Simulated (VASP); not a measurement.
Level of theory: LDA (Ceperley-Alder, Perdew-Zunger), VASP's LDA PAW potentials (set 64) (plane waves; VASP).

VASP ran on this input.

POSCAR:
```
Mg2Si
1
   -0.0000000000     2.9089598871     2.9089598871
    2.9089598871    -0.0000000000     2.9089598871
    2.9089598871     2.9089598871     0.0000000000
Mg Si
2 1
Direct
  0.2500000000   0.2500000000   0.2500000000
  0.7500000000   0.7500000000   0.7500000000
  0.0000000000   0.0000000000   0.0000000000
```

**KPOINTS**
```
kpoints
0
Gamma
 9 9 9
0 0 0
```

### INCAR
```
SYSTEM = Mg2Si
PREC = Accurate
ENCUT = 500
EDIFF = 1E-6
NELM = 100
ALGO = Normal
LREAL = .FALSE.
LASPH = .TRUE.
ISMEAR = 1
SIGMA = 0.1
LWAVE = .FALSE.
LCHARG = .FALSE.
IBRION = 2
ISIF = 3
NSW = 40
EDIFFG = -0.02
PSTRESS = 200
```

POTCAR, in this order: Mg Si (LDA.64 set). Program: vasp_std.

Output of the run:

### OSZICAR
```
       N       E                     dE             d eps       ncg     rms          rms(c)
DAV:   1     0.729821161570E+01    0.72982E+01   -0.28811E+03   560   0.721E+02
DAV:   2    -0.989758129729E+01   -0.17196E+02   -0.16047E+02   832   0.719E+01
DAV:   3    -0.102024880689E+02   -0.30491E+00   -0.29417E+00   752   0.110E+01
DAV:   4    -0.102035575962E+02   -0.10695E-02   -0.10695E-02   848   0.820E-01
DAV:   5    -0.102035595790E+02   -0.19828E-05   -0.19834E-05   744   0.254E-02    0.426E+00
DAV:   6    -0.962746624883E+01    0.57609E+00   -0.12177E+00   584   0.495E+00    0.253E+00
DAV:   7    -0.952303522210E+01    0.10443E+00   -0.46715E-01   736   0.313E+00    0.114E+00
DAV:   8    -0.951844660242E+01    0.45886E-02   -0.16077E-02   632   0.837E-01    0.159E-01
DAV:   9    -0.951811983070E+01    0.32677E-03   -0.12834E-03   784   0.184E-01    0.103E-01
DAV:  10    -0.951812312473E+01   -0.32940E-05   -0.89863E-05   792   0.590E-02    0.925E-02
DAV:  11    -0.951811639021E+01    0.67345E-05   -0.42342E-06   752   0.141E-02    0.136E-02
DAV:  12    -0.951811627168E+01    0.11854E-06   -0.23468E-07   480   0.287E-03
   1 F= -.33725401E+01 E0= -.33725094E+01  d E =-.337254E+01
```

OUTCAR:
```
------------------------ aborting loop because EDIFF is reached ----------------------------------------
  FORCE on cell =-STRESS in cart. coord.  units (eV):
  Direction    XX          YY          ZZ          XY          YZ          ZX
  --------------------------------------------------------------------------------------
  Total        6.1020813      6.1020813      6.1020813     -0.0000000      0.0000000     -0.0000000
  in kB      198.5845127    198.5845127    198.5845127     -0.0000000      0.0000000     -0.0000000
  external PRESSURE =      -1.4154873 kB  Pullay stress =     200.0000000 kB
  volume of cell :       49.23
      direct lattice vectors                 reciprocal lattice vectors
     0.000000000  2.908959887  2.908959887    -0.171882741  0.171882741  0.171882741
     2.908959887  0.000000000  2.908959887     0.171882741 -0.171882741  0.171882741
     2.908959887  2.908959887  0.000000000     0.171882741  0.171882741 -0.171882741
  FREE ENERGIE OF THE ION-ELECTRON SYSTEM (eV)
  ---------------------------------------------------
  free  energy   TOTEN  =        -9.5181162717 eV

  energy  without entropy=       -9.5180242920  energy(sigma->0) =       -9.51808561
  enthalpy is  TOTEN    =        -3.3725400880 eV   P V=        6.1455761837

 reached required accuracy - stopping structural energy minimisation
```
(Selected blocks of OUTCAR.)

### OUTCAR
```
 val. band max:        5.2471979429   @ k =  -0.1111   0.1111   0.0000

 cond. band min:       5.3115709312   @ k =   0.0000   0.0000   0.0000


 Fermi energy:         5.2696780358

 k-point     1 :       0.0000    0.0000    0.0000
  band No.  band energies     occupation
      1      -5.0530      2.00000
      2       5.3116      0.35524
      3       5.3116      0.35523
      4       5.3116      0.35523
      5       8.2187      0.00000
      6       8.2187      0.00000
      7       8.2187      0.00000
      8       8.7344      0.00000

 k-point     2 :       0.1111    0.0000    0.0000
  band No.  band energies     occupation
      1      -4.9113      2.00000
      2       4.2818      2.00000
      3       5.1677      2.05403
      4       5.1677      2.05403
      5       8.2187      0.00000
      6       8.4864      0.00000
      7       8.4864      0.00000
      8       9.6166      0.00000

 k-point     3 :       0.2222    0.0000    0.0000
  band No.  band energies     occupation
      1      -4.4979      2.00000
      2       2.5681      2.00000
      3       4.8920      2.00000
      4       4.8920      2.00000
      5       7.9494      0.00000
      6       8.6873      0.00000
      7       8.6873      0.00000
      8      10.5576      0.00000

 k-point     4 :       0.3333    0.0000    0.0000
  band No.  band energies     occupation
      1      -3.8664      2.00000
      2       0.9642      2.00000
      3       4.6653      2.00000
      4       4.6653      2.00000
      5       7.7028      0.00000
      6       8.2936      0.00000
      7       8.2936      0.00000
      8      11.2127      0.00000

 k-point     5 :       0.4444    0.0000    0.0000
  band No.  band energies     occupation
      1      -3.2276      2.00000
      2      -0.1793      2.00000
      3       4.5479      2.00000
      4       4.5479      2.00000
      5       7.5731      0.00000
      6       7.9840      0.00000
      7       7.9840      0.00000
...
```

The compound is Mg2Si in the antifluorite structure. It was relaxed first under an external pressure of 20 GPa.
